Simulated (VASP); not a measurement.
OSZICAR of a VASP run on SrZn2As2 (space group P-3m1):

**OSZICAR**
```
       N       E                     dE             d eps       ncg     rms          rms(c)
DAV:   1     0.270554688373E+03    0.27055E+03   -0.17911E+04  1456   0.157E+03
DAV:   2     0.461966157252E+01   -0.26594E+03   -0.26158E+03  1508   0.347E+02
DAV:   3    -0.189724052915E+02   -0.23592E+02   -0.23391E+02  1786   0.108E+02
DAV:   4    -0.197258798257E+02   -0.75347E+00   -0.75216E+00  2400   0.156E+01
DAV:   5    -0.197344479458E+02   -0.85681E-02   -0.85624E-02  1894   0.151E+00    0.221E+01
DAV:   6    -0.185102865324E+02    0.12242E+01   -0.54818E+00  1792   0.479E+01    0.121E+01
DAV:   7    -0.185065461897E+02    0.37403E-02   -0.23450E+00  1560   0.121E+01    0.351E+00
DAV:   8    -0.184964084445E+02    0.10138E-01   -0.70278E-02  1886   0.206E+00    0.934E-01
DAV:   9    -0.184895497697E+02    0.68587E-02   -0.29036E-02  1568   0.108E+00    0.244E-01
DAV:  10    -0.184897010889E+02   -0.15132E-03   -0.23346E-03  1748   0.295E-01    0.117E-01
DAV:  11    -0.184897549211E+02   -0.53832E-04   -0.13507E-04  2178   0.911E-02    0.410E-02
DAV:  12    -0.184897722676E+02   -0.17347E-04   -0.40178E-05  1882   0.668E-02    0.111E-02
DAV:  13    -0.184897728291E+02   -0.56157E-06   -0.65253E-06  1802   0.282E-02    0.394E-03
DAV:  14    -0.184897732860E+02   -0.45681E-06   -0.96536E-07  1832   0.628E-03    0.213E-03
DAV:  15    -0.184897732544E+02    0.31579E-07   -0.92591E-08  1128   0.304E-03
   1 F= -.18489773E+02 E0= -.18489773E+02  d E =0.000000E+00
```

Task: Which electronic solver shows in the log?

Result: It is blocked Davidson (ALGO = Normal, or the opening steps of other solvers). The INCAR had ALGO = Normal.

Task: Can the final energy be trusted as converged?

Result: The run converged. It stopped with EDIFF = 1E-7, NELM = 100 (PBEsol GGA, plane waves, VASP's PBE PAW potentials (set 64)).

The structure comes from a computed database's SrZn2As2 entry (P-3m1); how it stands against other phases isn't given here. It was relaxed first.
